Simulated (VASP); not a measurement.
VASP runs on Cr (space group Im-3m) share one base input (PBE GGA, plane waves, VASP's PBE PAW potentials (set 64)) and change the settings named in each case.

KPOINTS:
```
Automatic mesh
0
Gamma
9 9 9
0 0 0
```

File POSCAR:
```
Cr
1.0
  3.0297620000   0.0000000000   0.0000000000
  0.0000000000   3.0297620000   0.0000000000
  0.0000000000   0.0000000000   3.0297620000
Cr
2
direct
  0.0000000000   0.0000000000   0.0000000000
  0.5000000000   0.5000000000   0.5000000000
```

**INCAR**
```
SYSTEM = Cr
PREC = Accurate; ENCUT = 300; LREAL = F
LASPH = T
EDIFF = 1E-6; NELM = 100; ALGO = Normal
LMAXMIX = 4
ISMEAR = -1; SIGMA = 0.1
GGA = PE
ISPIN = 2
ISIF = 2
LWAVE = F; LCHARG = F; LORBIT = 11
```

POTCAR, in this order: Cr_pv (PBE.64 set). Program: vasp_std. The INCAR's line for the spin-polarised start is left out here.

| change | E(σ→0) (eV/atom) | pressure (GPa) | −TS (eV) |
|---|---|---|---|
| base run | -9.2354 | -32.90 | -0.0669 |
| EDIFF = 1E-09, ENCUT = 420, KPOINTS 13×13×13 Γ-centred mesh | -9.2312 | ___ | ___ |
| ENCUT = 210, SIGMA = 0.2, KPOINTS 8×8×8 Γ-centred mesh | -8.5948 | -162.63 | -0.3339 |
| SIGMA = 0.2, KPOINTS 4×4×4 Γ-centred mesh shifted by (0.5, 0.5, 0.5) | -9.2417 | -31.84 | -0.2727 |
| ENCUT = 180, ISMEAR = 0, SIGMA = 0.136, KPOINTS 1×1×1 Γ-centred mesh shifted by (0.5, 0.5, 0.5) | -8.6051 | -301.45 | 0.0000 |
| ENCUT = 180, ISPIN removed, the spin start removed, KPOINTS 6×6×6 Γ-centred mesh | -6.4937 | -417.74 | -0.0737 |
| ENCUT = 180, GGA removed, KPOINTS 3×3×3 Γ-centred mesh, POTCAR Cr_pv (LDA.64 set) | -6.9630 | -449.51 | -0.0817 |

Question: Some entries are withheld; supply them.

Answer: 
- EDIFF = 1E-09, ENCUT = 420, KPOINTS 13×13×13 Γ-centred mesh, pressure (GPa): -33.19
- EDIFF = 1E-09, ENCUT = 420, KPOINTS 13×13×13 Γ-centred mesh, −TS (eV): -0.0605

Energies of different potentials or functionals have different zeros.  The spin-polarised runs start with parallel moments on both Cr atoms, so chromium's antiferromagnetic order was not tried. At 300 eV the pressure can carry a small Pulay error; at 180 and 210 eV the cutoff is far too low for this potential, and the huge negative pressures there are mostly an artefact of it. A single k-point is also far too few for a metal, so that row's energy and its vanishing −TS are artefacts of the mesh as well. −TS is per cell of two atoms.

Left out are runs that ran out of time, are held back, or changed the cell or the kind of run, fixed moments of cells without a moment, rows past the twelfth, gaps on odd meshes, pressures of charged cells and columns that move by less than the noise.

The structure comes from a computed database's Cr entry; how it stands against other phases isn't given here. The cell was not relaxed at this level, its lattice was scaled by up to 2.5 %. It is stretched well past equilibrium, which is why the pressure is clearly negative even at the higher cutoffs.
